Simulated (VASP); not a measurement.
# MoS2: structure and properties in VASP, part 2 of 4

Wanted: the relaxed cell of MoS2 and its properties. The start is a cell from a database of measured crystal structures.

VASP 6.6.1; r2SCAN with rVV10; plane waves and PAW (Mo_sv, S).

So far, gap on the k-mesh (eV): step 2 (full relaxation (r2SCAN + rVV10)) 1.15. The relaxed cell has a = 3.175, c = 18.483 Å (conventional setting).

**3. Second relaxation**

The basis stayed that of the start cell while the cell moved. A rerun from the cell reached resets it; the error of the finite cutoff stays.

Input file INCAR:

```
SYSTEM = MoS2
PREC = Accurate
ENCUT = 400
EDIFF = 1E-06
NELM = 100
ISMEAR = 0
SIGMA = 0.05
LREAL = .FALSE.
ALGO = Normal
METAGGA = R2SCAN
LUSE_VDW = .TRUE.
IVDW_NL = 2
BPARAM = 11.95
CPARAM = 0.0093
LASPH = .TRUE.
NBANDS = 19
LORBIT = 11
LWAVE = .FALSE.
LCHARG = .FALSE.
KPAR = 2
IBRION = 2
NSW = 60
ISIF = 3
EDIFFG = -0.01
```

Input file POSCAR:

```
MoS2
1.0
    1.5873113715      2.7493039429      0.0000000000
   -1.5873113715      2.7493039429      0.0000000000
    0.0000000000     -1.8328692952      6.1609996611
Mo S
1 2
Direct
    0.0001049069      0.0001049069      0.0003147208
    0.2493318167      0.2493318167      0.7479954501
    0.4175632764      0.4175632764      0.2526898291
```

Input file KPOINTS:

```
Automatic mesh
0
Gamma
7 7 7
0 0 0
```

Potentials, in the order of the species: Mo_sv and S (PBE family, release 64).

Run with:

```console
$ mpirun -np 2 vasp_std
```

What it wrote:

```text
[banner, memory and clock lines left out]
running    2 mpi-ranks, on    1 nodes
 distrk:  each k-point on    1 cores,    2 groups
 distr:  one band on    1 cores,    1 groups

 POSCAR found type information on POSCAR MoS
 POSCAR found :  2 types and       3 ions
 [... a notice as in an earlier step ...]

 [... a notice as in an earlier step ...]

 LDA part: xc-table for (None), standard interpolation
 POSCAR, INCAR and KPOINTS ok, starting setup
 FFT: planning ... GRIDC
 FFT: planning ... GRID_SOFT
 FFT: planning ... GRID
 WAVECAR not read
 entering main loop
       N       E                     dE             d eps       ncg     rms          rms(c)
Total rVV10 correction in eV:      0.4640405    26.9334324
Total rVV10 correction in eV:      0.4640405    26.9334324
DAV:   1     0.124968916821E+03    0.12497E+03   -0.12080E+04  1696   0.108E+03
DAV:   2    -0.481964974247E+02   -0.17317E+03   -0.16886E+03  2154   0.299E+02
DAV:   3    -0.541603301202E+02   -0.59638E+01   -0.59158E+01  1966   0.522E+01
DAV:   4    -0.542276043808E+02   -0.67274E-01   -0.67243E-01  2181   0.590E+00
DAV:   5    -0.542282858205E+02   -0.68144E-03   -0.68140E-03  1985   0.571E-01    0.273E+01
Total rVV10 correction in eV:      0.4625814    26.9334320
Total rVV10 correction in eV:      0.4625814    26.9334320
DAV:   6    -0.447263617643E+02    0.95019E+01   -0.11605E+01  1784   0.270E+01    0.907E+00
Total rVV10 correction in eV:      0.4640277    26.9334320
Total rVV10 correction in eV:      0.4640277    26.9334320
DAV:   7    -0.445761431669E+02    0.15022E+00   -0.22660E+00  1742   0.951E+00    0.516E+00
Total rVV10 correction in eV:      0.4682827    26.9334320
Total rVV10 correction in eV:      0.4682827    26.9334320
DAV:   8    -0.445475249945E+02    0.28618E-01   -0.41556E-01  1911   0.406E+00    0.238E+00
Total rVV10 correction in eV:      0.4720815    26.9334320
Total rVV10 correction in eV:      0.4720815    26.9334320
DAV:   9    -0.445501718117E+02   -0.26468E-02   -0.39015E-02  1922   0.138E+00    0.362E-01
Total rVV10 correction in eV:      0.4726488    26.9334320
Total rVV10 correction in eV:      0.4726488    26.9334320
DAV:  10    -0.445493490998E+02    0.82271E-03   -0.67803E-03  1909   0.578E-01    0.239E-01
Total rVV10 correction in eV:      0.4730802    26.9334320
Total rVV10 correction in eV:      0.4730802    26.9334320
DAV:  11    -0.445493759326E+02   -0.26833E-04   -0.49278E-04  1918   0.151E-01    0.106E-01
Total rVV10 correction in eV:      0.4731529    26.9334320
Total rVV10 correction in eV:      0.4731529    26.9334320
DAV:  12    -0.445493656055E+02    0.10327E-04   -0.85919E-05  1918   0.641E-02    0.599E-02
Total rVV10 correction in eV:      0.4735541    26.9334320
Total rVV10 correction in eV:      0.4735541    26.9334320
DAV:  13    -0.445493828236E+02   -0.17218E-04   -0.59306E-05  1861   0.658E-02    0.959E-03
Total rVV10 correction in eV:      0.4735377    26.9334320
Total rVV10 correction in eV:      0.4735377    26.9334320
DAV:  14    -0.445493824609E+02    0.36271E-06   -0.20718E-06  1565   0.106E-02
Total rVV10 correction in eV:      0.4735606    26.9334320
Total rVV10 correction in eV:      0.4735606    26.9334320
Total rVV10 correction in eV:      0.4735563    26.9334320
Total rVV10 correction in eV:      0.4735563    26.9334320
   1 F= -.44549382E+02 E0= -.44549382E+02  d E =-.445494E+02
 curvature:   0.00 expect dE= 0.000E+00 dE for cont linesearch  0.000E+00
 trial: gam= 0.00000 g(F)=  0.711E-05 g(S)=  0.145E-04 ort = 0.000E+00 (trialstep = 0.100E+01)
 search vector abs. value=  0.216E-04
 reached required accuracy - stopping structural energy minimisation
```

It took 2.6 min on 2 MPI ranks of AMD EPYC 7R43, shared host; peak memory 0.49 GiB; 4.7 min of CPU time.

OUTCAR, selected parts (step 3):

```text
  LATTYP: Found a trigonal (rhomboedric) cell.
 ALAT       =     6.4278555271
 COS(alpha) =     0.8780387023

The static configuration has the point symmetry C_3v.

 Found     44 irreducible k-points:

   ENCUT  =  400.0 eV  29.40 Ry    5.42 a.u.   5.18  5.18 10.48*2*pi/ulx,y,z

   NELECT =      26.0000    total number of electrons

 E-fermi :   7.7782

 k-point     1 :       0.0000    0.0000    0.0000
  band No.  band energies     occupation
    ...
      9       3.8418      2.00000
     10       4.9767      2.00000
     11       4.9767      2.00000
     12       6.0462      2.00000
     13       6.1956      2.00000
     14       9.5336      0.00000
     15       9.5336      0.00000
     16       9.9110      0.00000
     17       9.9110      0.00000
     18      13.3683      0.00000
    ...

 k-point     2 :       0.1429    0.0000    0.0000
  band No.  band energies     occupation
    ...
      9       4.0648      2.00000
     10       4.1641      2.00000
     11       4.5235      2.00000
     12       6.0362      2.00000
     13       6.2833      2.00000
     14       9.1135      0.00000
     15       9.5628      0.00000
     16       9.6029      0.00000
     17      10.0095      0.00000
     18      14.6205      0.00000
    ...

  Total        0.0209308      0.0209308      0.0049000      0.0000000      0.0000000     -0.0000000
  in kB        0.6236352      0.6236352      0.1459967      0.0000000      0.0000000     -0.0000000
  external PRESSURE =       0.4644223 kB  Pullay stress =       0.0000000 kB

  energy-cutoff  :      400.00
  volume of cell :       53.77
      direct lattice vectors                 reciprocal lattice vectors
     1.587311372  2.749303943  0.000000000     0.314998058  0.181864214  0.054103774
    -1.587311372  2.749303943  0.000000000    -0.314998058  0.181864214  0.054103774
     0.000000000 -1.832869295  6.160999661     0.000000000  0.000000000  0.162311322

 POSITION                                       TOTAL-FORCE (eV/Angst)
 -----------------------------------------------------------------------------------
      0.00000     -0.00000      0.00194         0.000000     -0.000000     -0.009251
      0.00000      0.00000      4.60840         0.000000      0.000000      0.001547
      0.00000      1.83287      1.55682         0.000000      0.000000      0.007704
 -----------------------------------------------------------------------------------
    total drift:                               -0.000000     -0.000003     -0.000145

  FREE ENERGIE OF THE ION-ELECTRON SYSTEM (eV)
  ---------------------------------------------------
  free  energy   TOTEN  =       -44.5493824609 eV

  energy  without entropy=      -44.5493824609  energy(sigma->0) =      -44.54938246

 total charge
# of ion       s       p       d       tot
------------------------------------------
    1        2.285   6.223   3.911  12.419
    2        1.355   2.362   0.000   3.717
    3        1.355   2.361   0.000   3.717
--------------------------------------------------
tot          4.995  10.946   3.911  19.852

[... 4 parts as in an earlier step ...]

[... 7 further parts left out ...]
```

Little changed from the start: no atom moved by 0.005 Å and no cell edge by 0.1 %.

This step gave:

| Item | Value |
| --- | --- |
| Fermi energy | 7.778 eV |
| pressure | 0.04644 GPa |
| SCF cycles over all ionic steps | 14 |

It ends with a largest force of 0.009 eV/Å and a pressure of 0.05 GPa. The volume moved by under 0.01 %: the run met its threshold at the first step.

**4. Single point with fields (r2SCAN + rVV10)**

A single point on the relaxed cell gives a clean self-consistent state, with density, ELF and potential written out.

Edit INCAR of step 3 so:

```diff
@@ -18,7 +18,5 @@
 LWAVE = .FALSE.
-LCHARG = .FALSE.
-KPAR = 2
-IBRION = 2
-NSW = 60
-ISIF = 3
-EDIFFG = -0.01
+LCHARG = .TRUE.
+ISIF = 2
+LELF = .TRUE.
+LVHAR = .TRUE.
```

POSCAR is that of step 3.

KPOINTS is that of step 3.

Run with:

```console
$ mpirun -np 2 vasp_std
```

What it wrote:

```text
[banner, memory and clock lines left out]
running    2 mpi-ranks, on    1 nodes
 distrk:  each k-point on    2 cores,    1 groups
 distr:  one band on    1 cores,    2 groups

 POSCAR found type information on POSCAR MoS
 POSCAR found :  2 types and       3 ions
 [... a notice as in an earlier step ...]

 [... a notice as in an earlier step ...]

 LDA part: xc-table for (None), standard interpolation
|                                                                             |
|           W    W    AA    RRRRR   N    N  II  N    N   GGGG   !!!           |
|           W    W   A  A   R    R  NN   N  II  NN   N  G    G  !!!           |
|           W    W  A    A  R    R  N N  N  II  N N  N  G       !!!           |
|           W WW W  AAAAAA  RRRRR   N  N N  II  N  N N  G  GGG   !            |
|           WW  WW  A    A  R   R   N   NN  II  N   NN  G    G                |
|           W    W  A    A  R    R  N    N  II  N    N   GGGG   !!!           |
|                                                                             |
|     The number of bands has been changed from the values supplied in        |
|     The orbitals not found in the WAVECAR file will be initialized with     |
|     random numbers, which is usually adequate. For correlated               |
|     calculations, however, you should redo the groundstate calculation.     |
|     I found NBANDS = 19. Now, NBANDS = 20.                                  |
|                                                                             |

 POSCAR, INCAR and KPOINTS ok, starting setup
 FFT: planning ... GRIDC
 FFT: planning ... GRID_SOFT
 FFT: planning ... GRID
 WAVECAR not read
 entering main loop
       N       E                     dE             d eps       ncg     rms          rms(c)
Total rVV10 correction in eV:      0.4640405    26.9334324
DAV:   1     0.124333205317E+03    0.12433E+03   -0.12172E+04  1816   0.104E+03
DAV:   2    -0.481127469712E+02   -0.17245E+03   -0.16810E+03  2188   0.288E+02
DAV:   3    -0.541654267730E+02   -0.60527E+01   -0.59986E+01  2156   0.507E+01
DAV:   4    -0.542273999998E+02   -0.61973E-01   -0.61940E-01  2140   0.556E+00
DAV:   5    -0.542282836215E+02   -0.88362E-03   -0.88358E-03  2204   0.639E-01    0.273E+01
Total rVV10 correction in eV:      0.4625818    26.9334320
DAV:   6    -0.447260291231E+02    0.95023E+01   -0.11162E+01  1856   0.256E+01    0.901E+00
Total rVV10 correction in eV:      0.4640329    26.9334320
DAV:   7    -0.445772385651E+02    0.14879E+00   -0.21780E+00  1816   0.904E+00    0.522E+00
Total rVV10 correction in eV:      0.4683486    26.9334320
DAV:   8    -0.445481073951E+02    0.29131E-01   -0.41502E-01  2056   0.390E+00    0.235E+00
Total rVV10 correction in eV:      0.4720822    26.9334320
DAV:   9    -0.445500424126E+02   -0.19350E-02   -0.40251E-02  1992   0.135E+00    0.344E-01
Total rVV10 correction in eV:      0.4726715    26.9334320
DAV:  10    -0.445493392312E+02    0.70318E-03   -0.56926E-03  1980   0.522E-01    0.217E-01
Total rVV10 correction in eV:      0.4730894    26.9334320
DAV:  11    -0.445493720640E+02   -0.32833E-04   -0.45649E-04  2024   0.141E-01    0.911E-02
Total rVV10 correction in eV:      0.4731618    26.9334320
DAV:  12    -0.445493663303E+02    0.57337E-05   -0.64367E-05  2044   0.542E-02    0.516E-02
Total rVV10 correction in eV:      0.4735581    26.9334320
DAV:  13    -0.445493828220E+02   -0.16492E-04   -0.50804E-05  1908   0.599E-02    0.939E-03
Total rVV10 correction in eV:      0.4735374    26.9334320
DAV:  14    -0.445493824147E+02    0.40724E-06   -0.17112E-06  1636   0.943E-03
Total rVV10 correction in eV:      0.4735621    26.9334320
Total rVV10 correction in eV:      0.4735562    26.9334320
   1 F= -.44549382E+02 E0= -.44549382E+02  d E =-.878496E-12
```

Run time: 2.4 min. Hardware: 2 MPI ranks; peak memory 0.36 GiB; 4.3 min of CPU time.

Parts of OUTCAR (step 4):

```text
The static configuration has the point symmetry C_3v.

 Found     44 irreducible k-points:

   k-points           NKPTS =     44   k-points in BZ     NKDIM =     44   number of bands    NBANDS=     20

   NELECT =      26.0000    total number of electrons

 E-fermi :   7.5842

 k-point     1 :       0.0000    0.0000    0.0000
  band No.  band energies     occupation
    ...
      9       3.8417      2.00000
     10       4.9767      2.00000
     11       4.9767      2.00000
     12       6.0462      2.00000
     13       6.1956      2.00000
     14       9.5336      0.00000
     15       9.5336      0.00000
     16       9.9110      0.00000
     17       9.9110      0.00000
     18      13.3683      0.00000
    ...

 k-point     2 :       0.1429    0.0000    0.0000
  band No.  band energies     occupation
    ...
      9       4.0647      2.00000
     10       4.1641      2.00000
     11       4.5234      2.00000
     12       6.0362      2.00000
     13       6.2833      2.00000
     14       9.1135      0.00000
     15       9.5628      0.00000
     16       9.6028      0.00000
     17      10.0094      0.00000
     18      14.6205      0.00000
    ...

  Total        0.0211842      0.0211842      0.0059215     -0.0000000      0.0000000     -0.0000000
  in kB        0.6311861      0.6311861      0.1764307     -0.0000000      0.0000000     -0.0000000
  external PRESSURE =       0.4796010 kB  Pullay stress =       0.0000000 kB

 POSITION                                       TOTAL-FORCE (eV/Angst)
 -----------------------------------------------------------------------------------
      0.00000     -0.00000      0.00194         0.000000     -0.000000     -0.009258
      0.00000      0.00000      4.60840         0.000000      0.000000      0.001539
      0.00000      1.83287      1.55682         0.000000      0.000000      0.007719
 -----------------------------------------------------------------------------------
    total drift:                               -0.000000     -0.000003     -0.000138

  FREE ENERGIE OF THE ION-ELECTRON SYSTEM (eV)
  ---------------------------------------------------
  free  energy   TOTEN  =       -44.5493824147 eV

  energy  without entropy=      -44.5493824147  energy(sigma->0) =      -44.54938241

[... 8 parts as in an earlier step ...]

[... 5 further parts left out ...]
```

This step gave:

| Property | Result |
| --- | --- |
| SCF cycles | 14 |
| bands | 20 |
| Fermi energy | 7.584 eV |
| pressure | 0.04796 GPa |

Valence electrons inside each PAW sphere by angular momentum. Sphere charges, by row:

| atom | s (e) | p (e) | d (e) | tot (e) |
| --- | --- | --- | --- | --- |
| Mo1 | 2.285 | 6.223 | 3.911 | 12.42 |
| S2 | 1.355 | 2.362 | 0 | 3.717 |
| S3 | 1.355 | 2.361 | 0 | 3.717 |

Electrostatic potential energy in the ac plane of the conventional cell at fractional y = 0.000, with atoms of Mo and S within 0.2 Å of it. With pseudopotentials it is smooth inside the atoms' cores, unlike the true potential.

Ten even steps from '_' (-66 eV) to '@' (4 eV), each cell a mean:
```
....--++##%%@@@@@@%%**==::..
%%%%%%@@@@%%%%%%%%%%@@@@%%%%
@@@@@@@@@@@@@@%%@@@@@@@@@@@@
@@@@@@@@@@@@@@@@@@@@@@@@@@@@
%%%%@@@@@@@@@@@@@@@@@@@@@@%%
____::**%%@@@@@@@@@@%%==..__
..::==##%%@@@@@@@@@@%%**--..
@@@@@@%%%%##****####%%%%@@@@
%%%%%%%%%%%%######%%%%%%%%%%
____::**%%@@@@@@@@@@%%++..__
....--##%%@@@@@@@@@@%%**::..
@@@@@@@@@@@@@@@@@@@@@@@@@@@@
@@@@@@@@@@@@@@@@@@@@@@@@@@@@
@@@@@@@@@@@@%%%%%%@@@@@@@@@@
@@@@@@@@@@%%%%%%%%%%@@@@@@@@
@@@@@@@@%%##****####%%@@@@@@
@@@@@@@@%%%%######%%%%@@@@@@
@@@@@@@@@@%%%%%%%%%%@@@@@@@@
@@@@@@@@@@@@@@%%@@@@@@@@@@@@
@@@@@@@@@@@@@@@@@@@@@@@@@@@@
@@@@@@@@@@@@@@@@@@@@@@@@@@@@
@@@@@@@@@@@@%%%%%%@@@@@@@@@@
####%%%%%%%%%%%%%%%%%%%%####
____::==**%%@@@@@@%%**--..__
```
Columns run along a (3.2 Å; values clipped at the 3rd and 97th percentile), rows up along c (18.5 Å), edges of the conventional cell, whose origin can differ from the input's. Atoms in or near the plane, at fractional coordinates: Mo at (0.00, 0.00), S at (0.00, 0.75), S at (0.00, 0.58).

Valence density in the ac plane of the conventional cell at fractional y = 0.000, with atoms of Mo and S within 0.2 Å of it. It is the smooth field of the valence electrons, not physical close to the nuclei.

Values in e/Å³, 24 rows by 14 columns, each cell a mean:
```
4.9 4.3 2.8 1.4 0.6 0.4 0.3 0.3 0.3 0.4 0.7 1.7 3.4 4.6
0.4 0.4 0.3 0.4 0.4 0.5 0.5 0.5 0.5 0.4 0.4 0.3 0.4 0.4
0.1 0.1 0.1 0.2 0.2 0.3 0.4 0.4 0.4 0.3 0.2 0.1 0.1 0.1
0.1 0.1 0.1 0.1 0.1 0.1 0.1 0.1 0.1 0.1 0.1 0.1 0.1 0.1
0.5 0.5 0.3 0.2 0.1 0.1 0.0 0.0 0.1 0.1 0.2 0.3 0.4 0.5
0.6 0.8 1.0 0.8 0.5 0.2 0.1 0.1 0.2 0.3 0.6 0.9 1.0 0.7
0.7 0.9 1.0 0.8 0.6 0.3 0.2 0.2 0.3 0.4 0.6 0.9 1.0 0.8
0.4 0.4 0.4 0.4 0.4 0.5 0.6 0.7 0.6 0.5 0.4 0.4 0.4 0.4
0.5 0.5 0.5 0.4 0.4 0.4 0.5 0.5 0.5 0.4 0.4 0.4 0.5 0.5
0.5 0.8 1.1 0.9 0.6 0.3 0.2 0.2 0.2 0.4 0.7 1.0 1.0 0.7
0.8 0.9 0.9 0.7 0.4 0.2 0.1 0.1 0.1 0.3 0.5 0.8 1.0 0.9
0.3 0.3 0.2 0.1 0.1 0.1 0.0 0.0 0.0 0.1 0.1 0.2 0.2 0.3
0.0 0.0 0.0 0.1 0.1 0.1 0.1 0.1 0.1 0.1 0.1 0.1 0.0 0.0
0.1 0.1 0.1 0.2 0.3 0.4 0.5 0.5 0.5 0.4 0.2 0.1 0.1 0.1
0.1 0.1 0.2 0.2 0.3 0.5 0.6 0.7 0.6 0.5 0.3 0.2 0.1 0.1
0.2 0.2 0.2 0.3 0.4 0.5 0.7 0.7 0.7 0.5 0.3 0.2 0.2 0.2
0.1 0.2 0.2 0.2 0.3 0.5 0.6 0.7 0.6 0.4 0.3 0.2 0.2 0.1
0.1 0.1 0.1 0.2 0.4 0.5 0.6 0.7 0.6 0.5 0.3 0.2 0.1 0.1
0.0 0.1 0.1 0.1 0.2 0.3 0.4 0.4 0.4 0.3 0.2 0.1 0.1 0.1
0.0 0.0 0.0 0.0 0.1 0.1 0.1 0.1 0.1 0.1 0.1 0.0 0.0 0.0
0.0 0.0 0.0 0.1 0.1 0.1 0.1 0.1 0.1 0.1 0.1 0.1 0.0 0.0
0.1 0.1 0.1 0.2 0.3 0.4 0.5 0.5 0.4 0.4 0.3 0.2 0.1 0.1
0.8 0.7 0.5 0.4 0.4 0.4 0.5 0.5 0.5 0.4 0.4 0.4 0.6 0.7
6.1 5.5 3.7 1.8 0.7 0.3 0.3 0.3 0.3 0.4 0.9 2.3 4.4 5.7
```
Columns run along a (3.2 Å), rows up along c (18.5 Å), edges of the conventional cell, whose origin can differ from the input's. Atoms in or near the plane, at fractional coordinates: Mo at (0.00, 0.00), S at (0.00, 0.75), S at (0.00, 0.58).

ELF in the ac plane of the conventional cell at fractional y = 0.000, with atoms of Mo and S within 0.2 Å of it. It is the smooth field of the valence electrons, not physical close to the nuclei.

Ten even steps from '_' (0.01) to '@' (0.87), each cell a mean:
```
**##**==----======----++####
::::--==**##%%%%%%##++==::::
__..::==**##%%%%%%##++--..__
....____..::------::..____..
@@@@%%##==::______::++##@@@@
##%%@@@@%%++::..--##@@@@@@%%
**##%%@@##==::..::**%%@@%%##
======--::::------::::--====
++++++==--::::::::::--==++++
++**%%@@%%++::..--**%%@@%%**
%%@@@@@@%%++::..::**@@@@@@@@
%%%%##++--..______..--++##%%
______..::==++++++--::______
____..==**%%@@@@@@##**--..__
__..::--++########**++--....
------::::::------::::::----
----::::::----------::::::--
__..::==**##%%%%%%##++--..__
____..--**%%%%%%%%##++--..__
________..::::--::::..______
______..::--======--::..____
....::==**%%%%%%%%##**==::..
------==++########**++------
**####++--::------::--**####
```
Columns run along a (3.2 Å), rows up along c (18.5 Å), edges of the conventional cell, whose origin can differ from the input's. Atoms in or near the plane, at fractional coordinates: Mo at (0.00, 0.00), S at (0.00, 0.75), S at (0.00, 0.58).

In this run the pressure is 0.05 GPa, small enough to go on.

(Part 2 of 4 ends here.)

[Lines on the potential files, build, host, timing and source positions are cut from VASP's logs without a mark.]

[Logs are printed without paths, hosts, clocks, repeated set-up lines and the standing remarks that a program may print on its own settings, such as how far it seeks lower states.]

[Hosts, paths, dates, database ids (printed as entryN), source tags and the programs' standing remarks are cut or masked in the printed files.]

[A measured line is paired with the nearest computed mode of its activity, which favours agreement.]

[In band tables of VASP the shares of atoms and orbitals are scaled to a sum of 1 inside the atoms' spheres.]
